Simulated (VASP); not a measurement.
# YSe (Fm-3m) in VASP: notebook

YSe is run at these levels: r2SCAN; tasks: single point.

All numbers are computed with VASP 6.6.1; they aren't measurements. Logs are shortened: lines on timing, memory, paths and dates and some standing lists are left out, and cuts for length are marked.

## 1. The cell of the first run

Symmetry: Fm-3m, No. 225, cubic system. Conventional cell: a = 6.038 Å, b = 6.038 Å, c = 6.038 Å, α = 90.00°, β = 90.00°, γ = 90.00°. Y (site symmetry m-3m) has 6 Se at 3.02 Å within 4.0 Å. Se (site symmetry m-3m) has 6 Y at 3.02 Å within 4.0 Å.

## 2. Single point, r2SCAN

POSCAR

```
YSe
1.0
    0.0000000000      3.0189170000      3.0189170000
    3.0189170000      0.0000000000      3.0189170000
    3.0189170000      3.0189170000      0.0000000000
Y Se
1 1
Direct
    0.0000000000      0.0000000000      0.0000000000
    0.5000000000      0.5000000000      0.5000000000
```

INCAR.step1

```
SYSTEM = YSe
PREC = Accurate ; ENCUT = 550
ISMEAR = -1 ; SIGMA = 0.0218
LREAL = .FALSE. ; LASPH = .TRUE.
NELM = 120 ; NBANDS = 16
GGA = PE ; ALGO = Normal
EDIFF = 1E-5 ; LWAVE = .TRUE.
LCHARG = .FALSE. ; GGA_COMPAT = .FALSE.
```

INCAR.step2

```
SYSTEM = YSe
PREC = Accurate ; ENCUT = 550
EDIFF = 1E-6 ; ISMEAR = -1
SIGMA = 0.0218 ; LREAL = .FALSE.
LASPH = .TRUE. ; NELM = 120
ALGO = Normal ; ISIF = 2
LWAVE = .FALSE. ; LCHARG = .FALSE.
METAGGA = R2SCAN ; LMIXTAU = .TRUE.
NBANDS = 16 ; ISTART = 1
GGA_COMPAT = .FALSE.
```

KPOINTS

```
regular mesh
0
G
  5 5 5
  0 0 0
```

Potentials or basis: VASP PAW PBE potentials, release 64 (Y_sv, Se).

Command:

```
> cat potpaw_PBE.64/Y_sv/POTCAR potpaw_PBE.64/Se/POTCAR > POTCAR
> cp INCAR.step1 INCAR
> mpirun -np 1 vasp_std > vasp.out
> cp INCAR.step2 INCAR
> mpirun -np 1 vasp_std > vasp.out
```

OUTCAR:

```text
SYSTEM = YSe
   PREC = Accurate
   ENCUT = 550
   EDIFF = 1E-6
   ISMEAR = -1
   LREAL = .FALSE.
   LASPH = .TRUE.
   NELM = 120
   ISIF = 2
   METAGGA = R2SCAN
   ISTART = 1

 ion  position               nearest neighbor table
   1  0.000  0.000  0.000-   2 3.02   2 3.02   2 3.02   2 3.02   2 3.02   2 3.02
   2  0.500  0.500  0.500-   1 3.02   1 3.02   1 3.02   1 3.02   1 3.02   1 3.02

  LATTYP: Found a face centered cubic cell.
 ALAT       =     6.0378340000

  Lattice vectors:

 A1 = (   0.0000000000,   3.0189170000,   3.0189170000)
 A2 = (   3.0189170000,   0.0000000000,   3.0189170000)
 A3 = (   3.0189170000,   3.0189170000,   0.0000000000)

Analysis of symmetry for initial positions (statically):
=====================================================================
 Subroutine PRICEL returns:
 Original cell was already a primitive cell.

 Routine SETGRP: Setting up the symmetry group for a
 face centered cubic supercell.

 Subroutine GETGRP returns: Found 48 space group operations
 (whereof 48 operations were pure point group operations)
 out of a pool of 48 trial point group operations.

The static configuration has the point symmetry O_h .

Analysis of symmetry for dynamics (positions and initial velocities):
=====================================================================
 Subroutine PRICEL returns:
 Original cell was already a primitive cell.

 Routine SETGRP: Setting up the symmetry group for a
 face centered cubic supercell.

 Subroutine GETGRP returns: Found 48 space group operations
 (whereof 48 operations were pure point group operations)
 out of a pool of 48 trial point group operations.

The dynamic configuration has the point symmetry O_h .

 Subroutine INISYM returns: Found 48 space group operations
 (whereof 48 operations are pure point group operations),
 and found     1 'primitive' translations

----------------------------------------------------------------------------------------

                                     Primitive cell

  volume of cell :      55.0280

  direct lattice vectors                    reciprocal lattice vectors
     0.000000000  3.018917000  3.018917000    -0.165622308  0.165622308  0.165622308
     3.018917000  0.000000000  3.018917000     0.165622308 -0.165622308  0.165622308
     3.018917000  3.018917000  0.000000000     0.165622308  0.165622308 -0.165622308
[... 65 lines left out ...]
   LSORBIT =      F    spin-orbit coupling
   LASPH  =      T    aspherical Exc in radial PAW
   ENCUT  =  550.0 eV  40.42 Ry    6.36 a.u.   8.16  8.16  8.16*2*pi/ulx,y,z
   NELM   =    120;   NELMIN=  2; NELMDL=  0     # of ELM steps
   EDIFF  = 0.1E-05   stopping-criterion for ELM
   LREAL  =      F    real-space projection
   EDIFFG = 0.1E-04   stopping-criterion for IOM
   NSW    =      0    number of steps for IOM
   IBRION =     -1    ionic relax: 0-MD 1-quasi-New 2-CG
   NFREE  =      0    steps in history (QN), initial steepest desc. (CG)
   ISIF   =      2    stress and relaxation
   ISYM   =      2    0-nonsym 1-usesym 2-fastsym
   POTIM  = 0.5000    time-step for ionic-motion
   TEBEG  =    0.0;   TEEND  =   0.0 temperature during run
   PSTRESS=    0.0 pullay stress
   NELECT =      17.0000    total number of electrons
   NUPDOWN=      -1.0000    fix difference up-down
   EMIN   =  10.00;   EMAX   =-10.00  energy-range for DOS
   EFERMI =   0.00;   METHOD = LEGACY
   ISMEAR =    -1;   SIGMA  =   0.02  broadening in eV -4-tet -1-fermi 0-gaus
   EFERMI_NEDOS =   21; number of points for ismear=-14 and -15
   IALGO  =     38    algorithm
   IMIX   =      4    mixing-type and parameters
     AMIX     =   0.40;   BMIX     =  1.00
     AMIX_MAG =   1.60;   BMIX_MAG =  1.00
  volume/ion in A,a.u.               =      27.51       185.67
  Fermi-wavevector in a.u.,A,eV,Ry     =   1.106700  2.091360 16.664214  1.224785
  Thomas-Fermi vector in A             =   2.243205
   LORBIT       =      0    0 simple, 1 ext, 2 COOP (PROOUT), +10 PAW based schemes
   METAGGA = R2SCAN    functional components
   LHFCALC =     F    Hartree Fock is set to
   AEXX    =    0.0000 exact exchange contribution
   IVDW    =     0    specifies the selected vdW correction
   LEPSILON=     F    determine dielectric tensor
   LRPA    =     F    only Hartree local field effects (RPA)
 non-spin polarized calculation
  energy-cutoff  :      550.00
  volume of cell :       55.03
 maximum number of plane-waves:      1639
 NGX is ok and might be reduce to    36
   NGX = 17   NGY = 17   NGZ = 17

 number of electron      17.0000000 magnetization

 Free energy of the ion-electron system (eV)
  ---------------------------------------------------
  ext. energy  EPLUGINS =         0.00000000
  ---------------------------------------------------
  free energy    TOTEN  =       -38.41167991 eV

  energy without entropy =      -38.40549275  energy(sigma->0) =      -38.40858633

 E-fermi :   5.2677     XC(G=0):  -9.9729

 val. band max:        5.2443204874   @ k =   0.2000   0.0000   0.0000
 cond. band min:       5.2944809136   @ k =  -0.4000   0.4000   0.2000
 fundamental gap:      0.0501604262
 Fermi energy:         5.2676534192

 k-point     1 :       0.0000    0.0000    0.0000
  band No.  band energies     occupation
      1     -40.7349      2.00000
      2     -20.0086      2.00000
      3     -20.0086      2.00000
      4     -20.0086      2.00000
      5     -10.3280      2.00000
      6       1.6638      2.00000
[... 167 lines left out ...]
      3     -20.0668      2.00000
      4     -20.0428      2.00000
      5      -9.7354      2.00000
      6      -0.6246      2.00000
[... 8 lines left out ...]
     15      11.1085      0.00000
     16      12.1103      0.00000

------------------------ aborting loop because EDIFF is reached ----------------------------------------

  FORCE on cell =-STRESS in cart. coord.  units (eV):
  Direction    XX          YY          ZZ          XY          YZ          ZX
  --------------------------------------------------------------------------------------
  -------------------------------------------------------------------------------------
  Total       -2.9662868     -2.9662868     -2.9662868     -0.0000000     -0.0000000      0.0000000
  in kB      -86.3654818    -86.3654818    -86.3654818     -0.0000000     -0.0000000      0.0000000
  external PRESSURE =     -86.3654818 kB  Pullay stress =       0.0000000 kB

 VOLUME and BASIS-vectors are now :
 -----------------------------------------------------------------------------
  energy-cutoff  :      550.00
  volume of cell :       55.03
      direct lattice vectors                 reciprocal lattice vectors
     0.000000000  3.018917000  3.018917000    -0.165622308  0.165622308  0.165622308
     3.018917000  0.000000000  3.018917000     0.165622308 -0.165622308  0.165622308
     3.018917000  3.018917000  0.000000000     0.165622308  0.165622308 -0.165622308

 POSITION                                       TOTAL-FORCE (eV/Angst)
 -----------------------------------------------------------------------------------
      0.00000      0.00000      0.00000         0.000000      0.000000      0.000000
      3.01892      3.01892      3.01892        -0.000000      0.000000     -0.000000
 -----------------------------------------------------------------------------------
    total drift:                                0.000000      0.000000      0.000000

  FREE ENERGIE OF THE ION-ELECTRON SYSTEM (eV)
  ---------------------------------------------------
  free  energy   TOTEN  =       -38.4116799054 eV

  energy  without entropy=      -38.4054927477  energy(sigma->0) =      -38.40858633
```

It took 83 s on 1 thread of Intel Xeon 8481C, shared host; peak memory 0.24 GiB.

Results:

```yaml
Free_energy: -38.4117 eV
Pressure: -8.6 GPa
Band_gap_on_the_k_mesh: zero (an odd number of electrons rules out a gap without spin polarisation)
```

Caveat: the k points lie up to 0.36 Å⁻¹ apart, too coarse for converged energies and pressures of a metal; the PAW data sets were made with another functional, which shifts forces and pressure a little; an odd number of electrons without spin polarisation forces a metal; a magnetic or distorted state may lie lower.

## 3. Single point, r2SCAN

POSCAR is that of step 2.

INCAR.step1

```
SYSTEM = YSe
PREC = Accurate
ENCUT = 550
ISMEAR = -1
SIGMA = 0.0218
LREAL = .False.
LASPH = .True.
NELM = 120
NBANDS = 16
GGA = PE
ALGO = Normal
EDIFF = 1E-5
LWAVE = .True.
LCHARG = .False.
GGA_COMPAT = .False.
```

INCAR.step2

```
SYSTEM = YSe
PREC = Accurate
ENCUT = 550
EDIFF = 1E-6
ISMEAR = -1
SIGMA = 0.0218
LREAL = .False.
LASPH = .True.
NELM = 120
ALGO = Normal
ISIF = 2
LWAVE = .False.
LCHARG = .False.
METAGGA = R2SCAN
LMIXTAU = .True.
NBANDS = 16
ISTART = 1
GGA_COMPAT = .False.
```

KPOINTS

```
regular mesh
0
Gamma
  10 10 10
  0 0 0
```

Potentials or basis: VASP PAW PBE potentials, release 64 (Y_sv, Se).

Command:

```
> cat potpaw_PBE.64/Y_sv/POTCAR potpaw_PBE.64/Se/POTCAR > POTCAR
> cp INCAR.step1 INCAR
> mpirun -np 1 vasp_std > vasp.out
> cp INCAR.step2 INCAR
> mpirun -np 1 vasp_std > vasp.out
```

Wall time 3.7 min (1 thread of Intel Xeon 8481C, shared host); peak memory 0.26 GiB.

Results (log left out):

```yaml
Free_energy: -38.4007 eV
Pressure: -8.7 GPa
Band_gap_on_the_k_mesh: zero (an odd number of electrons rules out a gap without spin polarisation)
```

Levels at points of the mesh, in eV from the Fermi level:
```tsv
k point	band 7	band 8	band 9	band 10	band 11	band 12
(0.00, 0.00, 0.00)	-3.58	-3.58	-0.17	-0.17	-0.17	0.07
(0.50, 0.00, 0.00)	-5.00	-5.00	1.49	1.87	1.87	1.88
(0.50, 0.50, 0.00)	-4.38	-4.38	-1.81	1.38	1.87	2.56
```

Caveat: the cell stands under tension; the PAW data sets were made with another functional, which shifts forces and pressure a little; an odd number of electrons without spin polarisation forces a metal; a magnetic or distorted state may lie lower.

The gap in the log of VASP goes by the Fermi energy; the results here count the filled bands.